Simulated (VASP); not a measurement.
Computed with PW91 GGA, VASP's PBE PAW potentials (set 64) (plane waves; VASP 6.6.1).

VASP ran on this input.

**KPOINTS**
```
Regular mesh
0
G
 1 1 1
```

**INCAR**
```
SYSTEM = Mo atom
PREC = Normal
ENCUT = 520
EDIFF = 1E-6
NELM = 200
ALGO = All
LREAL = .FALSE.
LASPH = .TRUE.
ISMEAR = 0
SIGMA = 0.01
GGA = 91
LMAXMIX = 4
ISPIN = 2
MAGMOM = 6
LORBIT = 10
LWAVE = .FALSE.
LCHARG = .FALSE.
ISYM = 0
NUPDOWN = 6
```

POSCAR:
```
Mo atom
1
   12.0000000000     0.0000000000     0.0000000000
    0.0000000000    12.5000000000     0.0000000000
    0.0000000000     0.0000000000    13.0000000000
Mo
1
Direct
  0.0000000000   0.0000000000   0.0000000000
```

POTCAR, in this order: Mo_sv (PBE.64 set). Program: vasp_gam. Read from the step before: WAVECAR.

The run wrote:

OSZICAR:
```
       N       E                     dE             d eps       ncg     rms           ort
SDA:   1    -0.446403698153E+01   -0.44640E+01    0.00000E+00    14   0.101E-01   0.000E+00
CGA:   2    -0.446506694262E+01   -0.10300E-02   -0.10364E-02    14   0.385E-02   0.635E-04
CGA:   3    -0.446558197055E+01   -0.51503E-03   -0.51565E-03    14   0.190E-02   0.135E-04
CGA:   4    -0.446581972572E+01   -0.23776E-03   -0.23689E-03    14   0.499E-03  -0.151E-04
CGA:   5    -0.446588834597E+01   -0.68620E-04   -0.68111E-04    14   0.167E-03  -0.124E-04
CGA:   6    -0.446591329441E+01   -0.24948E-04   -0.24866E-04    14   0.661E-04  -0.387E-05
CGA:   7    -0.446592437932E+01   -0.11085E-04   -0.11086E-04    14   0.220E-04   0.570E-06
CGA:   8    -0.446592805217E+01   -0.36728E-05   -0.36784E-05    14   0.652E-05   0.769E-06
CGA:   9    -0.446592940691E+01   -0.13547E-05   -0.13499E-05    14   0.268E-05   0.186E-06
CGA:  10    -0.446593001999E+01   -0.61308E-06   -0.61207E-06    14   0.107E-05   0.350E-07
   1 F= -.44659300E+01 E0= -.44659300E+01  d E =-.103670E-20  mag=     6.0000
```

OUTCAR:
```
------------------------ aborting loop because EDIFF is reached ----------------------------------------
  FORCE on cell =-STRESS in cart. coord.  units (eV):
  Direction    XX          YY          ZZ          XY          YZ          ZX
  --------------------------------------------------------------------------------------
  Total       -0.0091205     -0.0095315     -0.0082543     -0.0000000      0.0000000     -0.0000000
  in kB       -0.0074937     -0.0078314     -0.0067820     -0.0000000      0.0000000     -0.0000000
  external PRESSURE =      -0.0073690 kB  Pullay stress =       0.0000000 kB
  volume of cell :     1950.00
      direct lattice vectors                 reciprocal lattice vectors
    12.000000000  0.000000000  0.000000000     0.083333333  0.000000000  0.000000000
     0.000000000 12.500000000  0.000000000     0.000000000  0.080000000  0.000000000
     0.000000000  0.000000000 13.000000000     0.000000000  0.000000000  0.076923077
 POSITION                                       TOTAL-FORCE (eV/Angst)
 -----------------------------------------------------------------------------------
      0.00000      0.00000      0.00000         0.000000     -0.000000     -0.000000
 -----------------------------------------------------------------------------------
    total drift:                                0.000000     -0.000000     -0.000000
  FREE ENERGIE OF THE ION-ELECTRON SYSTEM (eV)
  ---------------------------------------------------
  free  energy   TOTEN  =        -4.4659300200 eV

  energy  without entropy=       -4.4659300200  energy(sigma->0) =       -4.46593002

 total charge

# of ion       s       p       d       tot
------------------------------------------
    1        2.268   5.940   4.015  12.223

 magnetization (x)

# of ion       s       p       d       tot
------------------------------------------
    1        0.273   0.013   4.015   4.301
```
(Selected blocks of OUTCAR.)

### OUTCAR
```
 val. band max:       -4.4546070473   @ k =   0.0000   0.0000   0.0000

 cond. band min:      -1.4576400553   @ k =   0.0000   0.0000   0.0000


 Fermi energy:        -4.3873617930

 spin component 1

 k-point     1 :       0.0000    0.0000    0.0000
  band No.  band energies     occupation
      1     -64.4956      1.00000
      2     -38.8894      1.00000
      3     -38.8894      1.00000
      4     -38.8894      1.00000
      5      -4.5194      1.00000
      6      -4.4546      1.00000
      7      -4.4546      1.00000
      8      -4.4546      1.00000
      9      -4.4546      1.00000
     10      -4.4546      1.00000
     11      -1.1972      0.00000
     12      -1.1920      0.00000
     13      -1.1853      0.00000
     14      -0.1529      0.00000

 Fermi energy:       -35.9023634557

 spin component 2

 k-point     1 :       0.0000    0.0000    0.0000
  band No.  band energies     occupation
      1     -61.9439      1.00000
      2     -36.0358      1.00000
      3     -36.0358      1.00000
      4     -36.0357      1.00000
      5      -1.4576      0.00000
      6      -1.1681      0.00000
      7      -1.1678      0.00000
      8      -1.1678      0.00000
      9      -1.1667      0.00000
     10      -1.1626      0.00000
     11       0.3147      0.00000
     12       0.9789      0.00000
     13       1.0498      0.00000
     14       1.1126      0.00000
```

The atom is in the 4d⁵5s¹ septet, molybdenum's ground configuration.

The cell is a free atom in a box.
